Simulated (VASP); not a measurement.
Method: PBE GGA, VASP's PBE PAW potentials (set 64) (plane waves; VASP).

Input for VASP

### INCAR
```
SYSTEM = GaCuSe2
PREC = Accurate; ENCUT = 300; LREAL = .FALSE.
LASPH = .TRUE.
EDIFF = 1E-6; NELM = 100; ALGO = Normal
LMAXMIX = 4
ISMEAR = -1; SIGMA = 0.136
GGA = PE
ISIF = 2
LWAVE = .FALSE.; LCHARG = .FALSE.
```

**KPOINTS**
```
kpoints
0
gamma
 1 1 1
```

**POSCAR**
```
GaCuSe2
1
   -2.7503850000     2.7503850000     5.4540660000
    2.7503850000    -2.7503850000     5.4540660000
    2.7503850000     2.7503850000    -5.4540660000
Ga Cu Se
2 2 4
Direct
  0.2500000000   0.7500000000   0.5000000000
  0.5000000000   0.5000000000   0.0000000000
  0.7500000000   0.2500000000   0.5000000000
  0.0000000000   0.0000000000   0.0000000000
  0.1212200000   0.1250000000   0.4962200000
  0.8750000000   0.3712200000   0.9962200000
  0.6287800000   0.6250000000   0.5037800000
  0.3750000000   0.8787800000   0.0037800000
```

POTCAR, in this order: Ga_d Cu Se (PBE.64 set). Program: vasp_std.

The run wrote:

### OUTCAR
```
 ion  position               nearest neighbor table
   1  0.250  0.750  0.500-   7 2.39   5 2.39   8 2.39   6 2.39
   2  0.500  0.500  0.000-   8 2.39   6 2.39   7 2.39   5 2.39
   3  0.750  0.250  0.500-   5 2.36   6 2.36   8 2.36   7 2.36
   4  0.000  0.000  0.000-   5 2.36   6 2.36   7 2.36   8 2.36
   5  0.121  0.125  0.496-   3 2.36   4 2.36   2 2.39   1 2.39
   6  0.875  0.371  0.996-   3 2.36   4 2.36   1 2.39   2 2.39
   7  0.629  0.625  0.504-   4 2.36   3 2.36   1 2.39   2 2.39
   8  0.375  0.879  0.004-   3 2.36   4 2.36   2 2.39   1 2.39
  LATTYP: Found a body centered tetragonal cell.
 ALAT       =     5.5007700000
 C/A-ratio  =     1.9830191046
 Subroutine PRICEL returns:
 Original cell was already a primitive cell.
 Subroutine GETGRP returns: Found  8 space group operations
The static configuration has the point symmetry S_4 .
 The point group associated with its full space group is D_2d.
The dynamic configuration has the point symmetry S_4 .
 Subroutine INISYM returns: Found  8 space group operations
 Subroutine IBZKPT returns following result:
 Found      1 irreducible k-points:

 Following reciprocal coordinates:
            Coordinates               Weight
  0.000000  0.000000  0.000000      1.000000
   k-points           NKPTS =      1   k-points in BZ     NKDIM =      1   number of bands    NBANDS=     43
   number of dos      NEDOS =    301   number of ions     NIONS =      8
   total plane-waves  NPLWV =  64000
   dimension x,y,z NGX =    40 NGY =   40 NGZ =   40
   dimension x,y,z NGXF=    80 NGYF=   80 NGZF=   80
   ions per type =               2   2   4
   PREC   = accura    normal or accurate (medium, high low for compatibility)
   ISTART =      0    job   : 0-new  1-cont  2-samecut
   ICHARG =      2    charge: 1-file 2-atom 10-const
   ISPIN  =      1    spin polarized calculation?
   LNONCOLLINEAR =      F non collinear calculations
   LSORBIT =      F    spin-orbit coupling
   INIWAV =      1    electr: 0-lowe 1-rand  2-diag
   ENCUT  =  300.0 eV  22.05 Ry    4.70 a.u.   9.46  9.46  9.46*2*pi/ulx,y,z
   NELM   =    100;   NELMIN=  2; NELMDL= -5     # of ELM steps
...
```

File OSZICAR:
```
       N       E                     dE             d eps       ncg     rms          rms(c)
DAV:   1     0.564759122437E+03    0.56476E+03   -0.22989E+04    86   0.157E+03
DAV:   2     0.597641234546E+02   -0.50499E+03   -0.49187E+03    86   0.434E+02
DAV:   3    -0.248691776445E+02   -0.84633E+02   -0.82255E+02   116   0.167E+02
DAV:   4    -0.312337011703E+02   -0.63645E+01   -0.61685E+01   116   0.424E+01
DAV:   5    -0.314994851909E+02   -0.26578E+00   -0.26551E+00   124   0.913E+00    0.223E+01
DAV:   6    -0.371494846469E+02   -0.56500E+01   -0.12438E+02   108   0.146E+02    0.167E+01
DAV:   7    -0.290367116097E+02    0.81128E+01   -0.25147E+01   116   0.792E+01    0.687E+00
DAV:   8    -0.283951256056E+02    0.64159E+00   -0.80080E+00   140   0.555E+01    0.469E+00
DAV:   9    -0.284489746628E+02   -0.53849E-01   -0.23517E+00   124   0.214E+01    0.214E+00
DAV:  10    -0.284088396742E+02    0.40135E-01   -0.20661E-01   140   0.651E+00    0.891E-01
DAV:  11    -0.284077864554E+02    0.10532E-02   -0.30354E-02   148   0.173E+00    0.288E-01
DAV:  12    -0.284081330427E+02   -0.34659E-03   -0.62933E-03   132   0.109E+00    0.174E-01
DAV:  13    -0.284080813427E+02    0.51700E-04   -0.88540E-04   124   0.277E-01    0.108E-01
DAV:  14    -0.284080089558E+02    0.72387E-04   -0.40694E-04   132   0.289E-01    0.298E-02
DAV:  15    -0.284080118777E+02   -0.29219E-05   -0.98311E-05   124   0.969E-02    0.222E-02
DAV:  16    -0.284080060182E+02    0.58595E-05   -0.26711E-05   124   0.800E-02    0.736E-03
DAV:  17    -0.284080060386E+02   -0.20417E-07   -0.73697E-06   108   0.354E-02
   1 F= -.28408006E+02 E0= -.28251081E+02  d E =-.313849E+00
```

### OUTCAR
```
------------------------ aborting loop because EDIFF is reached ----------------------------------------
  FORCE on cell =-STRESS in cart. coord.  units (eV):
  Direction    XX          YY          ZZ          XY          YZ          ZX
  --------------------------------------------------------------------------------------
  Total       15.2229293     15.2229293     -0.3896483      0.0000000      0.0000000      0.0000000
  in kB      147.7887754    147.7887754     -3.7828233      0.0000000      0.0000000      0.0000000
  external PRESSURE =      97.2649092 kB  Pullay stress =       0.0000000 kB
  volume of cell :      165.03
      direct lattice vectors                 reciprocal lattice vectors
    -2.750385000  2.750385000  5.454066000     0.000000000  0.181792731  0.091674725
     2.750385000 -2.750385000  5.454066000     0.181792731  0.000000000  0.091674725
     2.750385000  2.750385000 -5.454066000     0.181792731  0.181792731  0.000000000
 POSITION                                       TOTAL-FORCE (eV/Angst)
 -----------------------------------------------------------------------------------
      2.75039     -0.00000      2.72703         0.000000     -0.000000      0.000000
      0.00000      0.00000      5.45407         0.000000      0.000000     -0.000000
     -0.00000      2.75039      2.72703        -0.000000      0.000000     -0.000000
      0.00000      0.00000      0.00000         0.000000     -0.000000      0.000000
      1.37519      1.35440     -1.36352        -0.000000     -0.149889     -0.000000
      1.35440      4.12558      1.36352        -0.149889      0.000000     -0.000000
      1.37519      1.39599      4.09055        -0.000000      0.149889      0.000000
      1.39599     -1.37519      6.81758         0.149889      0.000000      0.000000
 -----------------------------------------------------------------------------------
    total drift:                                0.000012      0.000012      0.000029
  FREE ENERGIE OF THE ION-ELECTRON SYSTEM (eV)
  ---------------------------------------------------
  free  energy   TOTEN  =       -28.4080060386 eV

  energy  without entropy=      -28.0941567133  energy(sigma->0) =      -28.25108138
```
(Selected blocks of OUTCAR.)

At this cut-off the stress carries a Pulay error, which pulls relaxed volumes low.

The structure is the chalcopyrite phase from a computed database's GaCuSe2 entry, with its cell rescaled to a compressed volume, which adds to the pressure; how it stands against other phases isn't given here. The cell was not relaxed at this level. The k-mesh is coarse (spacing up to 1.62 per Å, 2π included), so the numbers may not be converged in it. The run is one of a series of settings (KPOINTS 1×1×1 Γ-centred mesh against the base run), some of them coarse on purpose.
